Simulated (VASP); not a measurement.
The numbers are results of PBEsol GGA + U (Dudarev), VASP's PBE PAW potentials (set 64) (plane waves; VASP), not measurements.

Input for VASP

POSCAR:
```
FeF3
1.0
  2.5970930000   1.4994330000   4.4449810000
 -2.5970930000   1.4994330000   4.4449810000
  0.0000000000  -2.9988650000   4.4449810000
Fe F
2 6
direct
  0.5000000000   0.5000000000   0.5000000000
  0.0000000000   0.0000000000   0.0000000000
  0.3393000000   0.1607000000   0.7500000000
  0.7500000000   0.3393000000   0.1607000000
  0.1607000000   0.7500000000   0.3393000000
  0.6607000000   0.8393000000   0.2500000000
  0.2500000000   0.6607000000   0.8393000000
  0.8393000000   0.2500000000   0.6607000000
```

### KPOINTS
```
Automatic
0
G
  3 3 3
0 0 0
```

### INCAR
```
LMAXMIX = 4   # l cut-off of mixed one-centre charges
LWAVE = .FALSE.
LDAUL = 2 -1
LDAUTYPE = 2
ISPIN = 2
MAGMOM = 4.0 4.0 0.0 0.0 0.0 0.0 0.0 0.0
ISMEAR = -1
LORBIT = 11
LASPH = .TRUE.   # aspherical one-centre terms
LDAUU = 8.0 0
GGA = PS   # PBEsol
SIGMA = 0.1   # width (eV)
PREC = Accurate
LREAL = .FALSE.
LCHARG = .FALSE.
EDIFF = 1E-6   # SCF stop (eV)
NELM = 100   # most electronic steps
SYSTEM = FeF3
LDAUJ = 0 0
ALGO = Normal   # blocked Davidson
ISIF = 2   # forces and stress, cell fixed
LDAU = .TRUE.
ENCUT = 400
```

POTCAR, in this order: Fe F (PBE.64 set). Program: vasp_std.

At this cut-off the stress carries a Pulay error, which pulls relaxed volumes low. The moments were started parallel, and other spin orders were not tried in this run.

**Question.** What does the run give for the energy per atom (σ→0), cell moment, pressure, largest force?

**Answer.** 
- energy per atom (σ→0): -515.1 kJ/mol of atoms
- cell moment: 10.00 μB
- pressure: -14.88 GPa
- largest force: 0.154 eV/Å

**OSZICAR**
```
...
DAV:  13    -0.427116618250E+02   -0.14615E-02   -0.14222E-02  1234   0.991E-01    0.518E-01
DAV:  14    -0.427120395114E+02   -0.37769E-03   -0.45333E-03  1156   0.618E-01    0.342E-01
DAV:  15    -0.427122035819E+02   -0.16407E-03   -0.35352E-03  1050   0.627E-01    0.182E-01
DAV:  16    -0.427122343116E+02   -0.30730E-04   -0.20600E-04  1172   0.118E-01    0.946E-02
DAV:  17    -0.427122184244E+02    0.15887E-04   -0.27955E-04  1202   0.129E-01    0.412E-02
DAV:  18    -0.427122203566E+02   -0.19322E-05   -0.10314E-05  1164   0.292E-02    0.144E-02
DAV:  19    -0.427122209363E+02   -0.57971E-06   -0.11600E-06   762   0.844E-03
   1 F= -.42712221E+02 E0= -.42712221E+02  d E =-.591109E-09  mag=    10.0000
```

The structure comes from a measured FeF3 entry of the Crystallography Open Database, whose conditions weren't checked. The cell was not relaxed at this level. The k-mesh is coarse (spacing up to 0.49 per Å, 2π included), so the numbers may not be converged in it. The run is one of a series of settings (LDAU = .TRUE., LDAUJ = 0 0, LDAUL = 2 -1, LDAUTYPE = 2, LDAUU = 8.0 0 against the base run), some of them coarse on purpose.
